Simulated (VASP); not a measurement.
A convergence study with VASP on Be$_{2}$C (antifluorite): a few settings are varied, all else stays as given below, so the limit is that of these other settings. The cell's lengths are 1 % over those of the tabulated start and one atom is moved, so it is off equilibrium.

```
CELL_PARAMETERS angstrom
      0.00000     2.19170     2.19170
      2.19170     0.00000     2.19170
      2.19170     2.19170     0.00000
ATOMIC_POSITIONS crystal
  Be 0.25000 0.25000 0.25000
  Be 0.75000 0.75000 0.75000
  C  0.98617 0.01383 0.01383
```

Calculation: PBE GGA, VASP's PBE PAW potentials (set 64) (plane waves; VASP). The last row used: 700 eV cut-off, 8×8×8 Γ-centred mesh, Gaussian smearing of 0.050 eV, potentials Be C.

```csv
setting,E (eV/atom),pressure (GPa),electronic steps
"ALGO = Normal, EDIFF = 1E-2",-5.8087,-6.64,8
"ALGO = Normal, EDIFF = 1E-3",-5.8088,-6.53,9
"ALGO = Normal, EDIFF = 1E-4",-5.8088,-6.52,9
"ALGO = Normal, EDIFF = 1E-5",-5.8088,-6.59,11
"ALGO = Normal, EDIFF = 1E-6",-5.8088,-6.58,13
"ALGO = Normal, EDIFF = 1E-8",-5.8088,-6.58,15
"ALGO = Normal, EDIFF = 1E-9",-5.8088,-6.58,16
"ALGO = Fast, EDIFF = 1E-2",-5.8132,-2.14,8
"ALGO = Fast, EDIFF = 1E-3",-5.8089,-7.42,10
"ALGO = Fast, EDIFF = 1E-4",-5.8088,-6.51,12
"ALGO = Fast, EDIFF = 1E-5",-5.8088,-6.51,12
"ALGO = Fast, EDIFF = 1E-6",-5.8088,-6.57,15
"ALGO = Fast, EDIFF = 1E-7",-5.8088,-6.57,16
"ALGO = Fast, EDIFF = 1E-8",-5.8088,-6.57,17
"ALGO = Fast, EDIFF = 1E-9",-5.8088,-6.58,22
"ALGO = All, EDIFF = 1E-2",-5.8086,-6.63,9
"ALGO = All, EDIFF = 1E-3",-5.8088,-6.58,10
"ALGO = All, EDIFF = 1E-4",-5.8088,-6.56,11
"ALGO = All, EDIFF = 1E-5",-5.8088,-6.58,12
"ALGO = All, EDIFF = 1E-6",-5.8088,-6.58,13
"ALGO = All, EDIFF = 1E-7",-5.8088,-6.58,14
"ALGO = All, EDIFF = 1E-8",-5.8088,-6.58,16
"ALGO = All, EDIFF = 1E-9",-5.8088,-6.58,17
```

Left out are rungs that failed or repeat a setting and relaxations that didn't move; long series are thinned to 24 rows.

The compound is Be2C in the antifluorite structure. The cell was not relaxed at this level, it is distorted from the ideal structure.
